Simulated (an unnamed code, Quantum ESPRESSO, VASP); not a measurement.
# CrO₂ (P4_2/mnm, 6 atoms in the cell) computed with different codes at matched settings

Self-consistent single point, at a second geometry (lattice scaled by 0.98). First geometry:

```yaml
crystal:
  lattice:
    - [4.45152, 0.00000, 0.00000]
    - [0.00000, 4.45152, 0.00000]
    - [0.00000, 0.00000, 2.94186]
  atoms:
    - { symbol: Cr, position: [0.00000, 0.00000, 0.50000] }
    - { symbol: Cr, position: [0.50000, 0.50000, 0.00000] }
    - { symbol: O, position: [0.19726, 0.19726, 0.00000] }
    - { symbol: O, position: [0.80274, 0.80274, 0.00000] }
    - { symbol: O, position: [0.30274, 0.69726, 0.50000] }
    - { symbol: O, position: [0.69726, 0.30274, 0.50000] }
```
(The runs started spin-polarised and ended ferromagnetic.)

Shared settings, as the unnamed code writes them: kpoints.mp_grid.grid = 5 5 7; scf.occupations.method = fermi_dirac; scf.occupations.width = 0.0073 Ry. Potentials and cutoffs stand in the table.

| code | model | ΔF from the first geometry (meV/atom) | pressure (GPa) | largest force (eV/Å) | size of the net moment (μB/atom) | cutoff |
|---|---|---|---|---|---|---|
| unnamed code | PBE, PAW files | 17.5 | 12.80 | 0.036 | 0.67 | 30.9 Ry |
| VASP | PBE, VASP's PBE PAW potentials (set 64) | 20.4 | 6.24 | 0.047 | 0.67 | 400 eV |
| Quantum ESPRESSO | PBE, PseudoDojo standard norm-conserving (PBE) pseudopotentials | 16.5 | 12.99 | 0.034 | 0.67 | 95 Ry |

For the unnamed code (by 0.5 GPa) and VASP (by 7.7 GPa) the energy change implies a higher mean pressure, against the two pressures, than for the other programs: a sign of finite-basis (Pulay) stress.

On the unnamed code's run: the magnetic order is the one reached from its spin-polarised start; others were not searched systematically.

The spread over the programs that give each value: ΔF from the first geometry within 3.9 meV/atom; pressure within 6.75 GPa; largest force within 0.013 eV/Å; size of the net moment within 0.00 μB/atom.

The unnamed code's pressure is given at a fixed set of plane waves, as the other plane-wave codes print theirs; with its correction for the finite basis it is 13.35 GPa (the shift of 0.55 GPa shows how far the cutoff is from converged). In the pressure, VASP (by 6.56) lies more than 1 GPa from the median of the plane-wave programs.

VASP's run is marked for a possible Pulay error in its stress at this cutoff; no cutoff test was made.

The starting cell comes from a database of computed structures (which also holds hypothetical and non-ambient phases and stackings), without a prior relaxation at this level. Its lattice was rescaled by a random factor within 2.5 % of one. For this run, on top of that: lattice scaled by 0.98.

Left out of this page: GPAW, FLEUR and SIESTA (not drawn, or without a comparable value).

Keys are those of the unnamed code.
